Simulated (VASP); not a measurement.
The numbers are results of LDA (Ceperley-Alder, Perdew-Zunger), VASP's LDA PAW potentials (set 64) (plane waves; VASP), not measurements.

VASP ran on this input.

POSCAR:
```
Li2Se
1
    0.0000000000     2.9262530270     2.9262530270
    2.9262530270     0.0000000000     2.9262530270
    2.9262530270     2.9262530270     0.0000000000
Li Se
2 1
Direct
  0.2500000000   0.2500000000   0.2500000000
  0.7500000000   0.7500000000   0.7500000000
  0.0000000000   0.0000000000   0.0000000000
```

KPOINTS:
```
Automatic
0
G
  9 9 9
0 0 0
```

**INCAR**
```
NEDOS  =  601   ! DOS grid
LWAVE  =  .False.
SYSTEM  =  Li2Se
LORBIT  =  11
LMAXMIX  =  4
ISMEAR  =  -5
ENCUT  =  520   ! plane-wave cut-off (eV)
NELM  =  100
PREC  =  Accurate
LREAL  =  .False.   ! projection in real space or not
EDIFF  =  1E-7
ALGO  =  Normal   ! blocked Davidson
ISIF  =  2   ! forces and stress, cell fixed
LCHARG  =  .True.
LASPH  =  .True.   ! aspherical one-centre terms
```

POTCAR, in this order: Li_sv Se (LDA.64 set). Program: vasp_std.

Output of the run:

OSZICAR:
```
       N       E                     dE             d eps       ncg     rms          rms(c)
DAV:   1     0.374332563649E+02    0.37433E+02   -0.55794E+03   700   0.116E+03
DAV:   2    -0.629675553420E+01   -0.43730E+02   -0.42268E+02   868   0.192E+02
DAV:   3    -0.121751389770E+02   -0.58784E+01   -0.58603E+01  1214   0.541E+01
DAV:   4    -0.124065552245E+02   -0.23142E+00   -0.23130E+00  1004   0.121E+01
DAV:   5    -0.124098942437E+02   -0.33390E-02   -0.33387E-02  1056   0.146E+00    0.285E+00
DAV:   6    -0.122136752164E+02    0.19622E+00   -0.32090E-01   742   0.245E+00    0.175E+00
DAV:   7    -0.121814207156E+02    0.32255E-01   -0.14416E-01   980   0.174E+00    0.719E-01
DAV:   8    -0.121807826787E+02    0.63804E-03   -0.13604E-02   866   0.844E-01    0.199E-01
DAV:   9    -0.121806352574E+02    0.14742E-03   -0.10141E-03   918   0.171E-01    0.107E-01
DAV:  10    -0.121806881905E+02   -0.52933E-04   -0.74476E-05   804   0.688E-02    0.352E-02
DAV:  11    -0.121806880677E+02    0.12279E-06   -0.58568E-06   958   0.235E-02    0.105E-02
DAV:  12    -0.121806882890E+02   -0.22126E-06   -0.15280E-06   862   0.775E-03    0.505E-03
DAV:  13    -0.121806881921E+02    0.96871E-07   -0.46880E-07   780   0.442E-03
   1 F= -.12180688E+02 E0= -.12180688E+02  d E =0.000000E+00
```

**OUTCAR**
```
------------------------ aborting loop because EDIFF is reached ----------------------------------------
  FORCE on cell =-STRESS in cart. coord.  units (eV):
  Direction    XX          YY          ZZ          XY          YZ          ZX
  --------------------------------------------------------------------------------------
  Total       -0.0086343     -0.0086343     -0.0086343     -0.0000000      0.0000000      0.0000000
  in kB       -0.2760408     -0.2760408     -0.2760408     -0.0000000      0.0000000      0.0000000
  external PRESSURE =      -0.2760408 kB  Pullay stress =       0.0000000 kB
  volume of cell :       50.11
      direct lattice vectors                 reciprocal lattice vectors
     0.000000000  2.926253027  2.926253027    -0.170866974  0.170866974  0.170866974
     2.926253027  0.000000000  2.926253027     0.170866974 -0.170866974  0.170866974
     2.926253027  2.926253027  0.000000000     0.170866974  0.170866974 -0.170866974
 POSITION                                       TOTAL-FORCE (eV/Angst)
 -----------------------------------------------------------------------------------
      1.46313      1.46313      1.46313        -0.000000      0.000000     -0.000000
      4.38938      4.38938      4.38938         0.000000      0.000000     -0.000000
      0.00000      0.00000      0.00000         0.000000     -0.000000      0.000000
 -----------------------------------------------------------------------------------
    total drift:                                0.000000     -0.000000      0.000000
  FREE ENERGIE OF THE ION-ELECTRON SYSTEM (eV)
  ---------------------------------------------------
  free  energy   TOTEN  =       -12.1806881921 eV

  energy  without entropy=      -12.1806881921  energy(sigma->0) =      -12.18068819

 total charge

# of ion       s       p       d       tot
------------------------------------------
    1        2.022   0.077   0.000   2.098
    2        2.022   0.077   0.000   2.098
    3        1.425   2.525   0.005   3.955
--------------------------------------------------
tot          5.468   2.678   0.005   8.151
```
(Selected blocks of OUTCAR.)

The compound is Li2Se in the antifluorite structure. It was relaxed first, which changed the volume by -7 %.
